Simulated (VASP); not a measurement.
Computed with PBEsol GGA, VASP's PBE PAW potentials (set 64) (plane waves; VASP).

VASP input:

INCAR:
```
SYSTEM = TlCl
PREC = Accurate
ENCUT = 480
EDIFF = 1E-7
NELM = 100
ALGO = Normal
LREAL = .FALSE.
LASPH = .TRUE.
ISMEAR = 0
SIGMA = 0.05
GGA = PS
LMAXMIX = 4
LWAVE = .FALSE.
LCHARG = .FALSE.
ISIF = 2
```

POSCAR:
```
TlCl
1
    3.7676644755     0.0000000000     0.0000000000
    0.0000000000     3.7676644755     0.0000000000
    0.0000000000     0.0000000000     3.7111495084
Tl Cl
1 1
Direct
  0.0000000000   0.0000000000   0.0000000000
  0.5000000000   0.5000000000   0.5000000000
```

### KPOINTS
```
Automatic mesh
0
Gamma
6 6 6
0 0 0
```

POTCAR, in this order: Tl_d Cl (PBE.64 set). Program: vasp_std.

The resulting files:

OSZICAR:
```
       N       E                     dE             d eps       ncg     rms          rms(c)
DAV:   1     0.980754820740E+02    0.98075E+02   -0.98335E+03  1152   0.119E+03
DAV:   2    -0.287798233650E+01   -0.10095E+03   -0.98080E+02  1408   0.252E+02
DAV:   3    -0.673290068122E+01   -0.38549E+01   -0.38466E+01  1246   0.459E+01
DAV:   4    -0.675974235636E+01   -0.26842E-01   -0.26841E-01  1378   0.462E+00
DAV:   5    -0.676008743387E+01   -0.34508E-03   -0.34508E-03  1288   0.498E-01    0.368E+00
DAV:   6    -0.648814994999E+01    0.27194E+00   -0.56139E-01  1294   0.478E+00    0.227E+00
DAV:   7    -0.646886690070E+01    0.19283E-01   -0.99026E-02  1180   0.182E+00    0.127E+00
DAV:   8    -0.646689768552E+01    0.19692E-02   -0.14022E-02  1240   0.979E-01    0.191E-01
DAV:   9    -0.646669245784E+01    0.20523E-03   -0.11040E-03  1310   0.220E-01    0.749E-02
DAV:  10    -0.646677121053E+01   -0.78753E-04   -0.19171E-04  1180   0.896E-02    0.223E-02
DAV:  11    -0.646676798782E+01    0.32227E-05   -0.10104E-05  1294   0.255E-02    0.109E-02
DAV:  12    -0.646676789069E+01    0.97128E-07   -0.19496E-06  1186   0.110E-02    0.296E-03
DAV:  13    -0.646676792092E+01   -0.30223E-07   -0.19311E-07   910   0.267E-03
   1 F= -.64667679E+01 E0= -.64667679E+01  d E =-.861961E-15
```

OUTCAR:
```
------------------------ aborting loop because EDIFF is reached ----------------------------------------
  FORCE on cell =-STRESS in cart. coord.  units (eV):
  Direction    XX          YY          ZZ          XY          YZ          ZX
  --------------------------------------------------------------------------------------
  Total        0.1057931      0.1057931      0.2396399      0.0000000      0.0000000      0.0000000
  in kB        3.2174738      3.2174738      7.2881430      0.0000000      0.0000000      0.0000000
  external PRESSURE =       4.5743635 kB  Pullay stress =       0.0000000 kB
  volume of cell :       52.68
      direct lattice vectors                 reciprocal lattice vectors
     3.767664476  0.000000000  0.000000000     0.265416416  0.000000000  0.000000000
     0.000000000  3.767664476  0.000000000     0.000000000  0.265416416  0.000000000
     0.000000000  0.000000000  3.711149508     0.000000000  0.000000000  0.269458290
  FREE ENERGIE OF THE ION-ELECTRON SYSTEM (eV)
  ---------------------------------------------------
  free  energy   TOTEN  =        -6.4667679209 eV

  energy  without entropy=       -6.4667679209  energy(sigma->0) =       -6.46676792
```
(Selected blocks of OUTCAR.)

File OUTCAR:
```
 val. band max:        3.4072219284   @ k =   0.5000   0.0000   0.0000

 cond. band min:       5.0857967258   @ k =   0.0000   0.0000   0.5000


 Fermi energy:         3.6643172273

 k-point     1 :       0.0000    0.0000    0.0000
  band No.  band energies     occupation
      1     -10.8212      2.00000
      2      -6.6873      2.00000
      3      -6.6645      2.00000
      4      -6.3751      2.00000
      5      -6.3738      2.00000
      6      -6.3738      2.00000
      7      -1.4142      2.00000
      8       1.4850      2.00000
      9       1.4850      2.00000
     10       1.6007      2.00000
     11      10.8154      0.00000
     12      10.9499      0.00000
     13      11.3278      0.00000
     14      11.3278      0.00000

 k-point     2 :       0.1667    0.0000    0.0000
  band No.  band energies     occupation
      1     -10.7470      2.00000
      2      -6.6787      2.00000
      3      -6.6179      2.00000
      4      -6.4016      2.00000
      5      -6.3993      2.00000
      6      -6.3714      2.00000
      7      -1.7553      2.00000
      8       1.6074      2.00000
      9       1.7159      2.00000
     10       1.8014      2.00000
     11       8.9716      0.00000
     12      10.9073      0.00000
     13      11.0697      0.00000
     14      11.1315      0.00000

 k-point     3 :       0.3333    0.0000    0.0000
  band No.  band energies     occupation
      1     -10.5894      2.00000
      2      -6.6681      2.00000
      3      -6.5251      2.00000
      4      -6.4535      2.00000
      5      -6.4493      2.00000
      6      -6.3668      2.00000
      7      -2.3398      2.00000
      8       1.8683      2.00000
      9       1.9603      2.00000
     10       2.6116      2.00000
     11       6.5854      0.00000
     12      10.1100      0.00000
     13      10.3856      0.00000
     14      11.4677      0.00000

 k-point     4 :       0.5000    0.0000    0.0000
  band No.  band energies     occupation
...
```

Unless said otherwise, spin-orbit coupling is left out, though it shifts the bands of the heavy elements here.

The compound is TlCl in the CsCl type structure. This cell was strained or had an atom moved on purpose.
